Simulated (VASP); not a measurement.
# ZrGa3 (I4/mmm) in VASP: single point with PBEsol

Aim: the single point of ZrGa3 with PBEsol.

All numbers are computed with VASP 6.6.1; they aren't measurements. Logs are shortened: lines on timing, memory, paths and dates and some standing lists are left out, and cuts for length are marked.

## 1. The cell of the first run

It takes space group I4/mmm (No. 139, tetragonal). The conventional cell has a = 3.864 Å, b = 3.864 Å, c = 9.029 Å, α = 90.00°, β = 90.00°, γ = 90.00°. Within 3.6 Å of Zr (site symmetry 4/mmm) lie 12 Ga at 2.73 to 2.97 Å. Ga (site symmetry 4/mmm) has 4 Zr at 2.73 Å and 8 Ga at 2.97 Å within 3.6 Å. Within 3.6 Å of Ga (site symmetry -4m2) lie 8 Ga at 2.73 to 2.97 Å and 4 Zr at 2.97 Å.

## 2. Single point, PBEsol

File INCAR:

```
ALGO = Normal
EDIFF = 1E-6
ENCUT = 520
GGA = PS
ISIF = 2
ISMEAR = -1
LASPH = T
LCHARG = F
LREAL = F
LWAVE = F
NBANDS = 34
NELM = 60
PREC = Accurate
SIGMA = 0.05
```

File KPOINTS:

```
k-points
0
Gamma
  13 13 13
```

File POSCAR:

```
ZrGa3
1.0
   -1.9317955445      1.9317955445      4.5144595964
    1.9317955445     -1.9317955445      4.5144595964
    1.9317955445      1.9317955445     -4.5144595964
Zr Ga
1 3
Direct
    0.0000000000      0.0000000000      0.0000000000
    0.5000000000      0.5000000000      0.0000000000
    0.7500000000      0.2500000000      0.5000000000
    0.2500000000      0.7500000000      0.5000000000
```

Potentials or basis: VASP PAW PBE potentials, release 64 (Zr_sv, Ga_d).

The run is started by

```console
cat potpaw_PBE.64/Zr_sv/POTCAR potpaw_PBE.64/Ga_d/POTCAR > POTCAR
mpirun -np 1 vasp_std > vasp.out
```

OUTCAR:

```text
EDIFF = 1E-6
   ENCUT = 520
   GGA = PS
   ISIF = 2
   ISMEAR = -1
   LASPH = T
   LREAL = F
   NELM = 60
   PREC = Accurate

 ion  position               nearest neighbor table
   1  0.000  0.000  0.000-   2 2.73   2 2.73   2 2.73   2 2.73   4 2.97   3 2.97   4 2.97   4 2.97
                             3 2.97   3 2.97   4 2.97   3 2.97
   2  0.500  0.500  0.000-   1 2.73   1 2.73   1 2.73   1 2.73
   3  0.750  0.250  0.500-   4 2.73   4 2.73   4 2.73   4 2.73   1 2.97   1 2.97   1 2.97   1 2.97

   4  0.250  0.750  0.500-   3 2.73   3 2.73   3 2.73   3 2.73   1 2.97   1 2.97   1 2.97   1 2.97

  LATTYP: Found a body centered tetragonal cell.
 ALAT       =     3.8635910890
 C/A-ratio  =     2.3369241167

  Lattice vectors:

 A1 = (  -1.9317955445,   1.9317955445,   4.5144595964)
 A2 = (   1.9317955445,  -1.9317955445,   4.5144595964)
 A3 = (   1.9317955445,   1.9317955445,  -4.5144595964)

Analysis of symmetry for initial positions (statically):
=====================================================================
 Subroutine PRICEL returns:
 Original cell was already a primitive cell.

 Routine SETGRP: Setting up the symmetry group for a
 body centered tetragonal supercell.

 Subroutine GETGRP returns: Found 16 space group operations
 (whereof 16 operations were pure point group operations)
 out of a pool of 16 trial point group operations.

The static configuration has the point symmetry D_4h.

Analysis of symmetry for dynamics (positions and initial velocities):
=====================================================================
 Subroutine PRICEL returns:
 Original cell was already a primitive cell.

 Routine SETGRP: Setting up the symmetry group for a
 body centered tetragonal supercell.

 Subroutine GETGRP returns: Found 16 space group operations
 (whereof 16 operations were pure point group operations)
 out of a pool of 16 trial point group operations.

The dynamic configuration has the point symmetry D_4h.

 Subroutine INISYM returns: Found 16 space group operations
 (whereof 16 operations are pure point group operations),
 and found     1 'primitive' translations

----------------------------------------------------------------------------------------

                                     Primitive cell
[... 84 lines left out ...]
   NGXF,Y,Z  is equivalent  to a cutoff of  25.20, 25.20, 25.20 a.u.
 SYSTEM =  unknown system
   PREC   = accura    normal or accurate (medium, high low for compatibility)
   ISTART =      0    job   : 0-new  1-cont  2-samecut
   ICHARG =      2    charge: 1-file 2-atom 10-const
   ISPIN  =      1    spin polarized calculation?
   LNONCOLLINEAR =      F non collinear calculations
   LSORBIT =      F    spin-orbit coupling
   LASPH  =      T    aspherical Exc in radial PAW
   ENCUT  =  520.0 eV  38.22 Ry    6.18 a.u.   9.81  9.81  9.81*2*pi/ulx,y,z
   NELM   =     60;   NELMIN=  2; NELMDL= -5     # of ELM steps
   EDIFF  = 0.1E-05   stopping-criterion for ELM
   LREAL  =      F    real-space projection
[... 7 lines left out ...]
   TEBEG  =    0.0;   TEEND  =   0.0 temperature during run
   PSTRESS=    0.0 pullay stress
   NELECT =      51.0000    total number of electrons
   NUPDOWN=      -1.0000    fix difference up-down
   EMIN   =  10.00;   EMAX   =-10.00  energy-range for DOS
   EFERMI =   0.00;   METHOD = LEGACY
   ISMEAR =    -1;   SIGMA  =   0.05  broadening in eV -4-tet -1-fermi 0-gaus
   EFERMI_NEDOS =   21; number of points for ismear=-14 and -15
   IALGO  =     38    algorithm
   IMIX   =      4    mixing-type and parameters
     AMIX     =   0.40;   BMIX     =  1.00
     AMIX_MAG =   1.60;   BMIX_MAG =  1.00
  volume/ion in A,a.u.               =      16.85       113.69
  Fermi-wavevector in a.u.,A,eV,Ry     =   1.491886  2.819255 30.282796  2.225723
  Thomas-Fermi vector in A             =   2.604484
   LORBIT       =      0    0 simple, 1 ext, 2 COOP (PROOUT), +10 PAW based schemes
   GGA     = PS    functional components
   LHFCALC =     F    Hartree Fock is set to
   AEXX    =    0.0000 exact exchange contribution
   IVDW    =     0    specifies the selected vdW correction
   LEPSILON=     F    determine dielectric tensor
   LRPA    =     F    only Hartree local field effects (RPA)
 non-spin polarized calculation
  energy-cutoff  :      520.00
  volume of cell :       67.39
 maximum number of plane-waves:      1831
   NGX = 19   NGY = 19   NGZ = 19

 number of electron      51.0000024 magnetization

 Free energy of the ion-electron system (eV)
  ---------------------------------------------------
  ext. energy  EPLUGINS =         0.00000000
  ---------------------------------------------------
  free energy    TOTEN  =       -21.28888594 eV

  energy without entropy =      -21.27941717  energy(sigma->0) =      -21.28415155

 E-fermi :   7.7965     XC(G=0): -12.0328

 val. band max:        7.7952582359   @ k =  -0.2308  -0.2308   0.0769
 cond. band min:       7.7967503910   @ k =   0.2308  -0.0000   0.0000
 fundamental gap:      0.0014921551
 Fermi energy:         7.7964563907

 k-point     1 :       0.0000    0.0000    0.0000
  band No.  band energies     occupation
      1     -40.5491      2.00000
      2     -18.6796      2.00000
      3     -18.6796      2.00000
      4     -18.6550      2.00000
      5      -7.0133      2.00000
      6      -6.8897      2.00000
[... 877 lines left out ...]
     33      14.5863      0.00000
     34      15.7208      0.00000

 [... further k-points ...]

------------------------ aborting loop because EDIFF is reached ----------------------------------------

  FORCE on cell =-STRESS in cart. coord.  units (eV):
  Direction    XX          YY          ZZ          XY          YZ          ZX
  --------------------------------------------------------------------------------------
  -------------------------------------------------------------------------------------
  Total        0.0776666      0.0776666      0.0618947      0.0000000     -0.0000000      0.0000000
  in kB        1.8465312      1.8465312      1.4715542      0.0000000     -0.0000000      0.0000000
  external PRESSURE =       1.7215388 kB  Pullay stress =       0.0000000 kB

 VOLUME and BASIS-vectors are now :
 -----------------------------------------------------------------------------
  energy-cutoff  :      520.00
  volume of cell :       67.39
      direct lattice vectors                 reciprocal lattice vectors
    -1.931795544  1.931795544  4.514459596     0.000000000  0.258826562  0.110755228
     1.931795544 -1.931795544  4.514459596     0.258826562  0.000000000  0.110755228
     1.931795544  1.931795544 -4.514459596     0.258826562  0.258826562  0.000000000

 POSITION                                       TOTAL-FORCE (eV/Angst)
 -----------------------------------------------------------------------------------
      0.00000      0.00000      0.00000         0.000000     -0.000000      0.000000
      0.00000      0.00000      4.51446         0.000000     -0.000000      0.000000
      0.00000      1.93180      2.25723         0.000000     -0.000000      0.000000
      1.93180      0.00000      2.25723        -0.000000      0.000000     -0.000000
 -----------------------------------------------------------------------------------
    total drift:                               -0.000000     -0.000000      0.000000

  FREE ENERGIE OF THE ION-ELECTRON SYSTEM (eV)
  ---------------------------------------------------
  free  energy   TOTEN  =       -21.2888859416 eV

  energy  without entropy=      -21.2794171670  energy(sigma->0) =      -21.28415155
```

Wall time 15 min (1 thread of Intel Xeon (Emerald Rapids), shared host); peak memory 0.51 GiB.

Results:

```
Free energy            : -21.2889 eV
Pressure               : 0.2 GPa
Band gap on the k mesh : zero (an odd number of electrons rules out a gap without spin polarisation)
```

Caveat: the PAW data sets were made with another functional, which shifts forces and pressure a little.
